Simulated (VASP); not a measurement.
# Cu3P14Pd2Au in VASP: notebook

Cu3P14Pd2Au is run at these levels: PBE; tasks: single point.

Everything below comes from runs of VASP 6.6.1. Logs are shortened: lines on timing, memory, paths and dates and some standing lists are left out, and cuts for length are marked.

### Step 1. The cell of the first run

The cell holds a disordered packing, 20 atoms: a = 6.721 Å, b = 6.474 Å, c = 6.225 Å, α = 91.35°, β = 87.61°, γ = 90.02°.

### Step 2. Single point, PBE

The input, INCAR:

```
ALGO = Normal ; EDIFF = 1E-7
ENCUT = 520 ; GGA = PE
ISIF = 2 ; ISMEAR = -1
ISYM = 0 ; LASPH = True
LCHARG = False ; LREAL = Auto
LWAVE = False ; NBANDS = 83
NELM = 60 ; PREC = Accurate
SIGMA = 0.0526
```

The input, KPOINTS:

```
Automatic mesh
0
Gamma
  1 1 1
  0.25 0.25 0.25
```

The input, POSCAR:

```
Cu3P14Pd2Au
1.0
    6.7193520000     -0.0002850000      0.1347800000
   -0.0002850000      6.4739890000     -0.0745910000
    0.1347800000     -0.0745910000      6.2227980000
P Cu Pd Au
14 3 2 1
Direct
    0.5116403838      0.1718898186      0.1162201541
    0.7957966757      0.5012379905      0.7634357353
    0.7869715223      0.6342447629      0.4217175183
    0.3041812880     -0.0025008129      0.7299684013
    0.0322225624      0.2722238076      0.0784377846
    0.5588987741      0.2852117093      0.6403746112
    0.2340387227      0.1107933225      0.3152397757
    0.9565591191      0.1147562404      0.7680017485
    0.4143212625      0.5111928102      0.4097216659
    0.0252072486      0.8541832729      0.5203299145
    0.7190438406      0.1072156880      0.3774216352
    0.5148713347      0.8268968886      0.5009937182
    0.1186042330      0.6272997319      0.7400592846
    0.0765244584      0.5807573374      0.2481506396
    0.0292401189      0.3264649845      0.5337022617
    0.9267640262      0.8129533284      0.0782236136
    0.3218341781      0.3767766935      0.8826996055
    0.6586671154      0.9461528326      0.8548928203
    0.3015321707      0.8080885535      1.0539806414
    0.6218537678      0.5504422164      0.0894829921
```

Potentials or basis: VASP PAW PBE potentials, release 64 (P, Cu, Pd, Au).

Run with:

```console
cat potpaw_PBE.64/P/POTCAR potpaw_PBE.64/Cu/POTCAR potpaw_PBE.64/Pd/POTCAR potpaw_PBE.64/Au/POTCAR > POTCAR
mpirun -np 1 vasp_std > vasp.out
```

OUTCAR:

```text
EDIFF = 1E-7
   ENCUT = 520
   GGA = PE
   ISIF = 2
   ISMEAR = -1
   ISYM = 0
   LASPH = True
   LREAL = Auto
   NELM = 60
   PREC = Accurate

 ion  position               nearest neighbor table
   1  0.512  0.172  0.116-  11 2.23   7 2.24  18 2.35  17 2.40  20 2.57  19 2.77   9 2.88
   2  0.796  0.501  0.763-   6 2.26  20 2.31   3 2.32  13 2.32  15 2.35   8 2.73  18 3.06
   3  0.787  0.634  0.422-  14 2.21  10 2.24  12 2.25   2 2.32  20 2.44  16 2.60   9 2.63  15 2.70

   4  0.304  0.997  0.730-  12 2.24  19 2.38   8 2.46  10 2.50  18 2.56   6 2.58  17 2.62  13 2.70
                             7 2.76
   5  0.032  0.272  0.078-   8 2.24  14 2.26   7 2.31  17 2.36  15 2.85
   6  0.559  0.285  0.640-  17 2.22  11 2.22   2 2.26   9 2.32   4 2.58  18 2.70
   7  0.234  0.111  0.315-   1 2.24   5 2.31  15 2.33  10 2.51  19 2.55   4 2.76   9 2.92  12 2.93

   8  0.957  0.115  0.768-  15 2.07   5 2.24  10 2.29  18 2.33   4 2.46   2 2.73  16 2.78
   9  0.414  0.511  0.410-  12 2.22   6 2.32  20 2.40  14 2.57   3 2.63   1 2.88  13 2.89   7 2.92
                            19 3.08
  10  0.025  0.854  0.520-  13 2.14   3 2.24   8 2.29  14 2.44   4 2.50   7 2.51  11 2.82  16 2.86

  11  0.719  0.107  0.377-   6 2.22   1 2.23  12 2.40  15 2.72  10 2.82  18 3.18
  12  0.515  0.827  0.501-   9 2.22   4 2.24   3 2.25  11 2.40  18 2.55   7 2.93  20 3.15  19 3.18

  13  0.119  0.627  0.740-  10 2.14   2 2.32  17 2.34  15 2.40  19 2.61  16 2.68   4 2.70   9 2.89

  14  0.077  0.581  0.248-  16 2.13   3 2.21   5 2.26  19 2.42  10 2.44  15 2.46   9 2.57  20 3.25

  15  0.029  0.326  0.534-   8 2.07   7 2.33   2 2.35  13 2.40  14 2.46   3 2.70  11 2.72   5 2.85

  16  0.927  0.813  0.078-  14 2.13  18 2.49  19 2.52   3 2.60  20 2.66  13 2.68   8 2.78  10 2.86

  17  0.322  0.377  0.883-   6 2.22  13 2.34   5 2.36   1 2.40   4 2.62  20 2.67  19 2.97
  18  0.659  0.946  0.855-   8 2.33   1 2.35  16 2.49  12 2.55   4 2.56   6 2.70  19 2.81  20 2.98
                             2 3.06  11 3.18
  19  0.302  0.808  0.054-   4 2.38  14 2.42  16 2.52   7 2.55  13 2.61  20 2.74   1 2.77  18 2.81
                            17 2.97   9 3.08  12 3.18
  20  0.622  0.550  0.089-   2 2.31   9 2.40   3 2.44   1 2.57  16 2.66  17 2.67  19 2.74  18 2.98
                            12 3.15  14 3.25

IMPORTANT INFORMATION: All symmetrisations will be switched off!
NOSYMM: (Re-)initialisation of all symmetry stuff for point group C_1.

----------------------------------------------------------------------------------------

                                     Primitive cell

  volume of cell :     270.5430

  direct lattice vectors                    reciprocal lattice vectors
     6.719352000 -0.000285000  0.134780000     0.148888565 -0.000030605 -0.003225154
    -0.000285000  6.473989000 -0.074591000    -0.000030605  0.154485614  0.001852440
     0.134780000 -0.074591000  6.222798000    -0.003225154  0.001852440  0.160791474

  length of vectors
     6.720703611  6.474418698  6.224704364     0.148923495  0.154496723  0.160834484

  position of ions in fractional coordinates (direct lattice)
     0.511640384  0.171889819  0.116220154
     0.795796676  0.501237991  0.763435735
     0.786971522  0.634244763  0.421717518
     0.304181288  0.997499187  0.729968401
     0.032222562  0.272223808  0.078437785
     0.558898774  0.285211709  0.640374611
[... 12 lines left out ...]
     0.301532171  0.808088553  0.053980641
     0.621853768  0.550442216  0.089482992

  ion indices of the primitive-cell ions
   primitive index   ion index
                 1           1
                 2           2
                 3           3
                 4           4
                 5           5
                 6           6
[... 12 lines left out ...]
                19          19
                20          20

----------------------------------------------------------------------------------------

 KPOINTS: Automatic mesh

Automatic generation of k-mesh.
 Grid dimensions read from file:
 generate k-points for:    1    1    1

 Generating k-lattice:

  Cartesian coordinates                     Fractional coordinates (reciprocal lattice)
     0.148888565 -0.000030605 -0.003225154     1.000000000 -0.000000000  0.000000000
    -0.000030605  0.154485614  0.001852440     0.000000000  1.000000000 -0.000000000
    -0.003225154  0.001852440  0.160791474     0.000000000  0.000000000  1.000000000

  Length of vectors
     0.148923495  0.154496723  0.160834484

  Shift w.r.t. Gamma in fractional coordinates (k-lattice)
     0.250000000  0.250000000  0.250000000

 Subroutine IBZKPT returns following result:
 ===========================================

 Found      1 irreducible k-points:

 Following reciprocal coordinates:
            Coordinates               Weight
  0.250000  0.250000  0.250000      2.000000
   k-points           NKPTS =      1   k-points in BZ     NKDIM =      1   number of bands    NBANDS=     83
   number of dos      NEDOS =    301   number of ions     NIONS =     20
   total plane-waves  NPLWV = 115200
   dimension x,y,z NGX =    50 NGY =   48 NGZ =   48
   dimension x,y,z NGXF=   100 NGYF=   96 NGZF=   96
   ions per type =              14   3   2   1
   NGX,Y,Z   is equivalent  to a cutoff of  12.37, 12.33, 12.82 a.u.
   NGXF,Y,Z  is equivalent  to a cutoff of  24.74, 24.65, 25.64 a.u.
 SYSTEM =  unknown system
   PREC   = accura    normal or accurate (medium, high low for compatibility)
   ISTART =      0    job   : 0-new  1-cont  2-samecut
   ICHARG =      2    charge: 1-file 2-atom 10-const
   ISPIN  =      1    spin polarized calculation?
   LNONCOLLINEAR =      F non collinear calculations
   LSORBIT =      F    spin-orbit coupling
   LASPH  =      T    aspherical Exc in radial PAW
   ENCUT  =  520.0 eV  38.22 Ry    6.18 a.u.  12.50 12.04 11.57*2*pi/ulx,y,z
   NELM   =     60;   NELMIN=  2; NELMDL= -5     # of ELM steps
   EDIFF  = 0.1E-06   stopping-criterion for ELM
   LREAL  =      T    real-space projection
   EDIFFG = 0.1E-05   stopping-criterion for IOM
   NSW    =      0    number of steps for IOM
   IBRION =     -1    ionic relax: 0-MD 1-quasi-New 2-CG
   NFREE  =      0    steps in history (QN), initial steepest desc. (CG)
   ISIF   =      2    stress and relaxation
   ISYM   =      0    0-nonsym 1-usesym 2-fastsym
   POTIM  = 0.5000    time-step for ionic-motion
   TEBEG  =    0.0;   TEEND  =   0.0 temperature during run
   PSTRESS=    0.0 pullay stress
   NELECT =     134.0000    total number of electrons
   NUPDOWN=      -1.0000    fix difference up-down
   EMIN   =  10.00;   EMAX   =-10.00  energy-range for DOS
   EFERMI =   0.00;   METHOD = LEGACY
   ISMEAR =    -1;   SIGMA  =   0.05  broadening in eV -4-tet -1-fermi 0-gaus
   EFERMI_NEDOS =   21; number of points for ismear=-14 and -15
   IALGO  =     38    algorithm
   IMIX   =      4    mixing-type and parameters
     AMIX     =   0.40;   BMIX     =  1.00
     AMIX_MAG =   1.60;   BMIX_MAG =  1.00
  volume/ion in A,a.u.               =      13.53        91.29
  Fermi-wavevector in a.u.,A,eV,Ry     =   1.295282  2.447728 22.827248  1.677755
  Thomas-Fermi vector in A             =   2.426812
   LORBIT       =      0    0 simple, 1 ext, 2 COOP (PROOUT), +10 PAW based schemes
   GGA     = PE    functional components
   LHFCALC =     F    Hartree Fock is set to
   AEXX    =    0.0000 exact exchange contribution
   IVDW    =     0    specifies the selected vdW correction
   LEPSILON=     F    determine dielectric tensor
   LRPA    =     F    only Hartree local field effects (RPA)
 non-spin polarized calculation
  energy-cutoff  :      520.00
  volume of cell :      270.54
 maximum number of plane-waves:      7279
 NGX is ok and might be reduce to    50
   NGX = 25   NGY = 25   NGZ = 23

 number of electron     134.0000009 magnetization

 Free energy of the ion-electron system (eV)
  ---------------------------------------------------
  ext. energy  EPLUGINS =         0.00000000
  ---------------------------------------------------
  free energy    TOTEN  =       -94.21755623 eV

  energy without entropy =      -94.10591746  energy(sigma->0) =      -94.16173684

 E-fermi :  10.5076     XC(G=0): -11.9838

 val. band max:       10.4406440497   @ k =   0.2500   0.2500   0.2500
 cond. band min:      10.5742051085   @ k =   0.2500   0.2500   0.2500
 fundamental gap:      0.1335610588
 Fermi energy:        10.5075747841

 k-point     1 :       0.2500    0.2500    0.2500
  band No.  band energies     occupation
      1      -5.8541      2.00000
      2      -4.7882      2.00000
      3      -4.1360      2.00000
      4      -3.5626      2.00000
      5      -2.8402      2.00000
      6      -2.3449      2.00000
[... 71 lines left out ...]
     78      13.3931      0.00000
     79      13.6004      0.00000
 [bands above 79 left out]

------------------------ aborting loop because EDIFF is reached ----------------------------------------

  FORCE on cell =-STRESS in cart. coord.  units (eV):
  Direction    XX          YY          ZZ          XY          YZ          ZX
  --------------------------------------------------------------------------------------
  -------------------------------------------------------------------------------------
  Total       35.8809742     28.7008283     34.6249572     -5.6617600      4.5473558      3.3725805
  in kB      212.4899895    169.9685931    205.0517571    -33.5293940     26.9298036     19.9726908
  external PRESSURE =     195.8367799 kB  Pullay stress =       0.0000000 kB

 VOLUME and BASIS-vectors are now :
 -----------------------------------------------------------------------------
  energy-cutoff  :      520.00
  volume of cell :      270.54
      direct lattice vectors                 reciprocal lattice vectors
     6.719352000 -0.000285000  0.134780000     0.148888565 -0.000030605 -0.003225154
    -0.000285000  6.473989000 -0.074591000    -0.000030605  0.154485614  0.001852440
     0.134780000 -0.074591000  6.222798000    -0.003225154  0.001852440  0.160791474

 POSITION                                       TOTAL-FORCE (eV/Angst)
 -----------------------------------------------------------------------------------
      3.45351      1.10400      0.77935        -0.178035     -0.106084     -0.056597
      5.44999      3.18784      4.82058         0.575648      0.085767     -0.244190
      5.34460      4.07441      2.68302         0.586649      0.162349      0.726271
      2.14200      6.40326      4.50904         0.549555     -0.394954      0.531468
      0.22701      1.75651      0.47214         0.435879      0.554276      0.460820
      3.84167      1.79853      4.03898        -0.360503     -0.115519     -0.302298
[... 12 lines left out ...]
      2.03315      5.22744      0.31628         0.284286      0.459820     -0.544074
      4.19036      3.55670      0.59959        -0.149249     -0.418725     -0.138038
 -----------------------------------------------------------------------------------
    total drift:                               -0.001257      0.004611     -0.006066

  FREE ENERGIE OF THE ION-ELECTRON SYSTEM (eV)
  ---------------------------------------------------
  free  energy   TOTEN  =       -94.2175562260 eV

  energy  without entropy=      -94.1059174610  energy(sigma->0) =      -94.16173684
```

Run time: 1.7 min. Hardware: 1 thread of Intel Xeon Platinum 8175M at 2.50GHz (Skylake/Cascade Lake), shared host; peak memory 0.34 GiB.

What came out:

| Item | Value |
| --- | --- |
| Free energy | -94.2176 eV |
| Pressure | 19.6 GPa |
| Largest force | 2.295 eV/Å |

Forces in eV/Å, atoms in the order of the input:
```
P   -0.178 -0.106 -0.057
P    0.576  0.086 -0.244
P    0.587  0.162  0.726
P    0.550 -0.395  0.531
P    0.436  0.554  0.461
P   -0.361 -0.116 -0.302
P    0.536 -0.135 -0.584
P   -0.401 -2.038  0.978
P   -1.645 -0.309  0.096
P   -0.429 -0.457 -0.467
P   -0.200  0.157 -0.373
P    0.277  0.330 -0.024
P    0.272 -0.029  0.849
P    1.350 -0.477  1.292
Cu   0.555  1.361 -1.451
Cu  -0.875  1.000 -1.002
Cu  -0.997  0.268  0.256
Pd  -0.187  0.101 -0.002
Pd   0.284  0.460 -0.544
Au  -0.149 -0.419 -0.138
```

Stress tensor (GPa, compression positive):
```
21.25 -3.35  2.00
-3.35 17.00  2.69
 2.00  2.69 20.51
```

Levels at points of the mesh, in eV from the Fermi level:
| k point | band 65 | band 66 | band 67 | band 68 | band 69 | band 70 |
| --- | --- | --- | --- | --- | --- | --- |
| (0.25, 0.25, 0.25) | -0.81 | -0.36 | -0.07 | 0.07 | 0.50 | 0.76 |

Caveat: the k points lie up to 1.01 Å⁻¹ apart; the atoms stand as in a frame of molecular dynamics; spin-orbit coupling is left out, which moves the levels of the heavy elements.

### Step 3. Single point, PBE

The input, INCAR:

```
PREC     = Accurate       # precision mode
ENCUT    = 520            # plane-wave cutoff, eV
EDIFF    = 1E-6           # SCF threshold, eV
ISMEAR   = -1             # smearing method
SIGMA    = 0.05           # smearing width, eV
LREAL    = Auto         
LASPH    = True           # aspherical terms in the spheres
NELM     = 80             # most SCF steps
ALGO     = Normal         # electronic algorithm
ISIF     = 2              # what is computed and relaxed
LWAVE    = False          # write WAVECAR
LCHARG   = False          # write CHGCAR
GGA      = PE             # functional
NBANDS   = 83             # bands
ISYM     = 0
```

KPOINTS is that of step 2.

The input, POSCAR:

```
Cu3P14Pd2Au
1.0
    6.7193520000     -0.0002850000      0.1347800000
   -0.0002850000      6.4739890000     -0.0745910000
    0.1347800000     -0.0745910000      6.2227980000
P Cu Pd Au
14 3 2 1
Direct
    0.4742501379      0.1630716276      0.0951021136
    0.7656950121      0.4339065055      0.7412921240
    0.7594344994      0.6260329506      0.4527355447
    0.3481225649      0.9761626127      0.7332627519
    0.0249323072      0.2815848601      0.0952686107
    0.5086310389      0.2630745228      0.6204851419
    0.2129209604      0.0880354427      0.3075546024
    0.9811608711      0.0976808326      0.8004049382
    0.3985676569      0.5106724506      0.3880928836
    0.0099616193      0.8544695003      0.5264349104
    0.7075826391      0.1004600160      0.3237706615
    0.5168511587      0.8356377583      0.4596178209
    0.1294215356      0.6599729594      0.7803326749
    0.0893405854      0.5899941955      0.2732698270
    0.0615053532      0.3608292122      0.5463771956
    0.9497370177      0.8296898607      0.0683642376
    0.3006560001      0.3951648534      0.8867051969
    0.6737705644      0.9413180342      0.8644953696
    0.3324379202      0.8138675871      0.0632256124
    0.6507041349      0.5298641978      0.0850710881
```

Potentials or basis: VASP PAW PBE potentials, release 64 (P, Cu, Pd, Au).

Run with:

```console
cat potpaw_PBE.64/P/POTCAR potpaw_PBE.64/Cu/POTCAR potpaw_PBE.64/Pd/POTCAR potpaw_PBE.64/Au/POTCAR > POTCAR
mpirun -np 1 vasp_std > vasp.out
```

Run time: 84 s. Hardware: 1 thread of Intel Xeon Platinum 8175M at 2.50GHz (Skylake/Cascade Lake), shared host; peak memory 0.34 GiB.

It converged, with:

| Property | Result |
| --- | --- |
| Free energy | -95.2106 eV |
| Pressure | 20.0 GPa |
| Largest force | 1.234 eV/Å |

Forces on the atoms (eV/Å):
```
P   -0.032  0.732 -0.469
P    0.899 -0.164 -0.245
P    1.122  0.107  0.502
P    0.083 -0.551 -0.139
P   -0.140  0.817  0.455
P    0.243  0.163  0.062
P    0.075  0.624  0.146
P   -0.220  0.001 -0.954
P   -0.334 -0.088 -0.838
P   -0.615 -0.814  0.008
P    0.354 -0.347  0.385
P   -0.308  0.225 -0.070
P   -0.937  0.204 -0.316
P   -0.006  0.237  0.267
Cu  -0.120 -0.652  0.665
Cu   0.093 -0.031  0.231
Cu  -0.206 -0.070  0.080
Pd  -0.035  0.391 -0.463
Pd   0.105 -0.760  0.517
Au  -0.022 -0.024  0.175
```

Stress tensor (GPa, compression positive):
```
21.21 -3.50  4.39
-3.50 18.89  3.97
 4.39  3.97 19.86
```

Levels at points of the mesh, in eV from the Fermi level:
| k point | band 64 | band 65 | band 66 | band 67 | band 68 | band 69 | band 70 | band 71 |
| --- | --- | --- | --- | --- | --- | --- | --- | --- |
| (0.25, 0.25, 0.25) | -1.20 | -0.92 | -0.65 | -0.31 | 0.31 | 0.47 | 0.77 | 0.98 |

Caveat: the k points lie up to 1.01 Å⁻¹ apart; the atoms stand as in a frame of molecular dynamics; spin-orbit coupling is left out, which moves the levels of the heavy elements.
